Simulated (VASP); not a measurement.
Data:

```yaml
crystal:
  lattice:
    - [-2.54569, 2.54569, 2.11513]
    - [2.54569, -2.54569, 2.11513]
    - [2.54569, 2.54569, -2.11513]
  atoms:
    - { symbol: Fe, position: [0.66755, 0.16755, 0.83510] }
    - { symbol: Fe, position: [0.33245, 0.83245, 0.16490] }
    - { symbol: Fe, position: [0.16755, 0.33245, 0.50000] }
    - { symbol: Fe, position: [0.83245, 0.66755, 0.50000] }
    - { symbol: B, position: [0.25000, 0.25000, 0.00000] }
    - { symbol: B, position: [0.75000, 0.75000, 0.00000] }
```

All values below come from LDA (Ceperley-Alder, Perdew-Zunger), VASP's LDA PAW potentials (set 64) (plane waves; VASP). Run with 400 eV cut-off, 5×5×5 Γ-centred mesh, Fermi-Dirac smearing of 0.10 eV, potentials Fe B.

At this cut-off the stress carries a Pulay error, which pulls relaxed volumes low. The run has a spin-polarised start.

### Question
Estimate the cell moment, energy per atom (σ→0), pressure, largest force, band gap (on the k-mesh) with the smallest direct gap where there is one.

### Answer

| Quantity | Result |
|---|---|
| band gap (on the k-mesh) | none (metal, semimetal or under 0.01 eV) |
| cell moment | 6.30 μB |
| energy per atom (σ→0) | -8.993 eV/atom |
| pressure | -23.96 GPa |
| largest force | 0.128 eV/Å |

### Question
Give the moment on each site (PAW-sphere projection).

### Answer

```json
[
 {"site": "Fe1", "moment (μB)": "1.61"},
 {"site": "Fe2", "moment (μB)": "1.61"},
 {"site": "Fe3", "moment (μB)": "1.61"},
 {"site": "Fe4", "moment (μB)": "1.61"},
 {"site": "B5", "moment (μB)": "-0.08"},
 {"site": "B6", "moment (μB)": "-0.08"}
]
```

The absolute energy has meaning only against runs of the same code, potentials and settings.

The structure comes from a computed database's Fe2B entry; how it stands against other phases isn't given here. The cell was not relaxed at this level. The k-mesh is coarse (spacing up to 0.39 per Å, 2π included), so the numbers may not be converged in it.
